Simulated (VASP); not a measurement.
# LaSeBr in VASP: further runs

One slab, LaSeBr, is run at these levels: PBE+D3(BJ); tasks: single point.

Everything below comes from runs of VASP 6.6.1. Logs are shortened: lines on timing, memory, paths and dates and some standing lists are left out, and cuts for length are marked.

## Step 1: The slab as given

The cell holds a slab with vacuum, 3 atoms: a = 4.216 Å, b = 4.216 Å, c = 32.000 Å, α = 90.00°, β = 90.00°, γ = 120.00°.

The cell was built by a generator and needn't be a form met in nature.

## Step 2: Single point, PBE+D3(BJ)

Input file INCAR:

```
PREC = Accurate ; ENCUT = 520
EDIFF = 1E-6 ; ISMEAR = 0
SIGMA = 0.02 ; LREAL = False
LASPH = True ; NELM = 100
ALGO = Normal ; ISIF = 2
LWAVE = False ; LCHARG = False
LDIPOL = True ; IDIPOL = 3
DIPOL = 0.5 0.5 0.500 ; GGA = PE
IVDW = 12 ; NBANDS = 19
```

Input file KPOINTS:

```
Automatic mesh
0
Gamma
  9 9 1
```

Input file POSCAR:

```
LaSeBr
1.0
    4.2160709319      0.0000000000      0.0000000000
   -2.1080354660      3.6512245312      0.0000000000
    0.0000000000      0.0000000000     32.0000000000
La Se Br
1 1 1
Direct
    0.0000000000      0.0000000000      0.5048297216
    0.3333333333      0.6666666667      0.5536466478
    0.3333333333      0.6666666667      0.4415236306
```

Potentials or basis: VASP PAW PBE potentials, release 64 (La, Se, Br).

Launch:

```bash
$ cat potpaw_PBE.64/La/POTCAR potpaw_PBE.64/Se/POTCAR potpaw_PBE.64/Br/POTCAR > POTCAR
$ mpirun -np 1 vasp_std > vasp.out
```

OUTCAR:

```text
PREC = Accurate
   ENCUT = 520
   EDIFF = 1E-6
   ISMEAR = 0
   LREAL = False
   LASPH = True
   NELM = 100
   ISIF = 2
   GGA = PE
   IVDW = 12
 IVDW          = 12

 ion  position               nearest neighbor table
   1  0.000  0.000  0.505-   2 2.89   2 2.89   2 2.89   3 3.17   3 3.17   3 3.17
   2  0.333  0.667  0.554-   1 2.89   1 2.89   1 2.89
   3  0.333  0.667  0.442-   1 3.17   1 3.17   1 3.17

  LATTYP: Found a hexagonal cell.
 ALAT       =     4.2160709319
 C/A-ratio  =     7.5900051296

  Lattice vectors:

 A1 = (   4.2160709319,   0.0000000000,   0.0000000000)
 A2 = (  -2.1080354660,   3.6512245312,   0.0000000000)
 A3 = (   0.0000000000,   0.0000000000,  32.0000000000)

Analysis of symmetry for initial positions (statically):
=====================================================================
 Subroutine PRICEL returns:
 Original cell was already a primitive cell.

 Routine SETGRP: Setting up the symmetry group for a
 hexagonal supercell.

 Subroutine GETGRP returns: Found  6 space group operations
 (whereof  6 operations were pure point group operations)
 out of a pool of 24 trial point group operations.

The static configuration has the point symmetry C_3v.

Analysis of symmetry for dynamics (positions and initial velocities):
=====================================================================
 Subroutine PRICEL returns:
 Original cell was already a primitive cell.

 Routine SETGRP: Setting up the symmetry group for a
 hexagonal supercell.

 Subroutine GETGRP returns: Found  6 space group operations
 (whereof  6 operations were pure point group operations)
 out of a pool of 24 trial point group operations.

The dynamic configuration has the point symmetry C_3v.

 Subroutine INISYM returns: Found  6 space group operations
 (whereof  6 operations are pure point group operations),
 and found     1 'primitive' translations

----------------------------------------------------------------------------------------

                                     Primitive cell

  volume of cell :     492.6023

  direct lattice vectors                    reciprocal lattice vectors
     4.216070932  0.000000000  0.000000000     0.237187660  0.136940360  0.000000000
    -2.108035466  3.651224531  0.000000000     0.000000000  0.273880719  0.000000000
     0.000000000  0.000000000 32.000000000     0.000000000  0.000000000  0.031250000

  length of vectors
     4.216070932  4.216070932 32.000000000     0.273880719  0.273880719  0.031250000

  position of ions in fractional coordinates (direct lattice)
[... 77 lines left out ...]
   TEBEG  =    0.0;   TEEND  =   0.0 temperature during run
   PSTRESS=    0.0 pullay stress
   NELECT =      24.0000    total number of electrons
   NUPDOWN=      -1.0000    fix difference up-down
   EMIN   =  10.00;   EMAX   =-10.00  energy-range for DOS
   EFERMI =   0.00;   METHOD = LEGACY
   ISMEAR =     0;   SIGMA  =   0.02  broadening in eV -4-tet -1-fermi 0-gaus
   EFERMI_NEDOS =   21; number of points for ismear=-14 and -15
   IALGO  =     38    algorithm
   IMIX   =      4    mixing-type and parameters
     AMIX     =   0.40;   BMIX     =  1.00
     AMIX_MAG =   1.60;   BMIX_MAG =  1.00
  volume/ion in A,a.u.               =     164.20      1108.08
  Fermi-wavevector in a.u.,A,eV,Ry     =   0.597925  1.129914  4.864271  0.357514
  Thomas-Fermi vector in A             =   1.648835
   LORBIT       =      0    0 simple, 1 ext, 2 COOP (PROOUT), +10 PAW based schemes
   GGA     = PE    functional components
   LHFCALC =     F    Hartree Fock is set to
   AEXX    =    0.0000 exact exchange contribution
   IVDW    =    12    specifies the selected vdW correction
   LEPSILON=     F    determine dielectric tensor
   LRPA    =     F    only Hartree local field effects (RPA)
 non-spin polarized calculation
 Gauss-broadening in eV      SIGMA  =   0.02
  energy-cutoff  :      520.00
  volume of cell :      492.60
 maximum number of plane-waves:     13301
 NGX is ok and might be reduce to    32
   NGX = 15   NGY = 15   NGZ =119

 dipolmoment           0.000000      0.000000     -0.000001 electrons x Angstroem

 number of electron      23.9999997 magnetization

 dipolmoment           0.000000      0.000000      0.052250 electrons x Angstroem

 Free energy of the ion-electron system (eV)
  ---------------------------------------------------
  ext. energy  EPLUGINS =         0.00000000
  ---------------------------------------------------
  free energy    TOTEN  =       -15.39526048 eV

  energy without entropy =      -15.39526048  energy(sigma->0) =      -15.39526048

 E-fermi :  -4.6684     XC(G=0):  -2.0460

 val. band max:       -4.8657087151   @ k =   0.2222   0.2222   0.0000
 cond. band min:      -2.4687627428   @ k =   0.2222   0.2222   0.0000
 fundamental gap:      2.3969459723
 Fermi energy:        -4.6683783802

 k-point     1 :       0.0000    0.0000    0.0000
  band No.  band energies     occupation
      1     -36.3466      2.00000
      2     -20.4350      2.00000
      3     -19.9274      2.00000
      4     -19.9274      2.00000
      5     -18.5285      2.00000
      6     -15.1049      2.00000
[... 241 lines left out ...]
      6     -14.9162      2.00000
[... 11 lines left out ...]
     18      -1.4288      0.00000
     19      -1.3368      0.00000

------------------------ aborting loop because EDIFF is reached ----------------------------------------

 vacuum level on the upper side and lower side of the slab       (xc-potential included)         0.296        -0.308

 Edisp (eV)   -0.60659

 E8    (eV) :    -0.3012

  FORCE on cell =-STRESS in cart. coord.  units (eV):
  Direction    XX          YY          ZZ          XY          YZ          ZX
  --------------------------------------------------------------------------------------
  -------------------------------------------------------------------------------------
  Total      -0.02232    -0.02232    -0.01583     0.00000     0.00000    -0.00000
  in kB      -0.07259    -0.07259    -0.05149     0.00000     0.00000    -0.00000
  external pressure =       -0.07 kB  Pullay stress =        0.00 kB

 VOLUME and BASIS-vectors are now :
 -----------------------------------------------------------------------------
  energy-cutoff  :      520.00
  volume of cell :      492.60
      direct lattice vectors                 reciprocal lattice vectors
     4.216070932  0.000000000  0.000000000     0.237187660  0.136940360  0.000000000
    -2.108035466  3.651224531  0.000000000     0.000000000  0.273880719  0.000000000
     0.000000000  0.000000000 32.000000000     0.000000000  0.000000000  0.031250000

 POSITION                                       TOTAL-FORCE (eV/Angst)
 -----------------------------------------------------------------------------------
      0.00000      0.00000     16.15455        -0.000000     -0.000000     -0.002911
     -0.00000      2.43415     17.71669         0.000000      0.000000     -0.000895
     -0.00000      2.43415     14.12876        -0.000000     -0.000000      0.003806
 -----------------------------------------------------------------------------------
    total drift:                                0.000000     -0.000000      0.001890

  FREE ENERGIE OF THE ION-ELECTRON SYSTEM (eV)
  ---------------------------------------------------
  free  energy   TOTEN  =       -16.0018526410 eV

  energy  without entropy=      -16.0018526410  energy(sigma->0) =      -16.00185264

 vacuum level on the upper side and lower side of the slab         2.177         1.563
```

OSZICAR:

```text
N       E                     dE             d eps       ncg     rms          rms(c)
DAV:   1     0.267051703870E+03    0.26705E+03   -0.73544E+03   456   0.899E+02
DAV:   2     0.547217937281E+02   -0.21233E+03   -0.20321E+03   769   0.211E+02
DAV:   3    -0.120106598580E+02   -0.66732E+02   -0.65183E+02   629   0.141E+02
[... 16 lines left out ...]
DAV:  20    -0.153952508447E+02   -0.11788E-04   -0.30217E-07   351   0.335E-03    0.418E-04
DAV:  21    -0.153952560573E+02   -0.52126E-05   -0.16397E-07   324   0.348E-03    0.507E-04
DAV:  22    -0.153952585338E+02   -0.24765E-05   -0.96345E-08   318   0.247E-03    0.197E-04
DAV:  23    -0.153952597952E+02   -0.12614E-05   -0.54619E-08   318   0.223E-03    0.150E-04
DAV:  24    -0.153952604795E+02   -0.68427E-06   -0.37204E-08   312   0.158E-03
   1 F= -.16001853E+02 E0= -.16001853E+02  d E =-.440916E-45
```

stdout:

```text
POSCAR found type information on POSCAR LaSeBr
 POSCAR found :  3 types and       3 ions
 scaLAPACK will be used
 LDA part: xc-table for (Slater+PW92), standard interpolation
 POSCAR, INCAR and KPOINTS ok, starting setup
 FFT: planning ... GRIDC
 FFT: planning ... GRID_SOFT
 FFT: planning ... GRID
 WAVECAR not read
 entering main loop
```

Wall time 1.9 min (1 thread of Intel Xeon 6975P-C (Granite Rapids), shared host); peak memory 0.64 GiB.

Results:

```yaml
Free_energy: -16.0019 eV
Largest_force: 0.004 eV/Å
Band_gap_on_the_k_mesh: 2.40 eV, direct
Dispersion_energy_per_atom: -0.202 eV
```

Forces in eV/Å, atoms in the order of the input:
```
La   0.000  0.000 -0.003
Se   0.000  0.000 -0.001
Br   0.000  0.000  0.004
```

Caveat: spin-orbit coupling is left out, which moves the levels of the heavy elements.

## Step 3: Single point, PBE+D3(BJ)

Input file INCAR:

```
SYSTEM = LaSeBr
PREC = Accurate
ENCUT = 520
EDIFF = 1E-6
ISMEAR = 0
SIGMA = 0.02
LREAL = .False.
LASPH = .True.
NELM = 100
ALGO = Normal
ISIF = 2
LWAVE = .False.
LCHARG = .False.
LDIPOL = .True.
IDIPOL = 3
DIPOL = 0.5 0.5 0.500
GGA = PE
IVDW = 12
NBANDS = 19
```

Input file KPOINTS:

```
regular mesh
0
Gamma
  9 9 1
  0 0 0
```

Input file POSCAR:

```
LaSeBr
1.0
    4.2157873513      0.0000000000      0.0000000000
   -2.1078936757      3.6509789432      0.0000000000
    0.0000000000      0.0000000000     32.0000000000
La Se Br
1 1 1
Direct
    0.0000000000      0.0000000000      0.5048293126
    0.3333333333      0.6666666667      0.5536293994
    0.3333333333      0.6666666667      0.4415412880
```

Potentials or basis: VASP PAW PBE potentials, release 64 (La, Se, Br).

Launch:

```bash
$ cat potpaw_PBE.64/La/POTCAR potpaw_PBE.64/Se/POTCAR potpaw_PBE.64/Br/POTCAR > POTCAR
$ mpirun -np 1 vasp_std > vasp.out
```

It took 1.8 min on 1 thread of Intel Xeon 6975P-C (Granite Rapids), shared host; peak memory 0.64 GiB.

Results (log left out):

```
Free energy                : -16.0019 eV
Largest force              : 0.005 eV/Å
Band gap on the k mesh     : 2.40 eV, direct
Dispersion energy per atom : -0.202 eV
```

Forces on the atoms (eV/Å):
```
La   0.000  0.000 -0.004
Se   0.000  0.000  0.005
Br   0.000  0.000  0.000
```

Levels at points of the mesh, in eV from the valence-band top:
```csv
k point,band 9,band 10,band 11,band 12,band 13,band 14,band 15,band 16
"(0.00, 0.00, 0.00)",-1.63,-0.47,-0.47,-0.42,2.65,3.33,3.33,3.33
```

Caveat: spin-orbit coupling is left out, which moves the levels of the heavy elements.
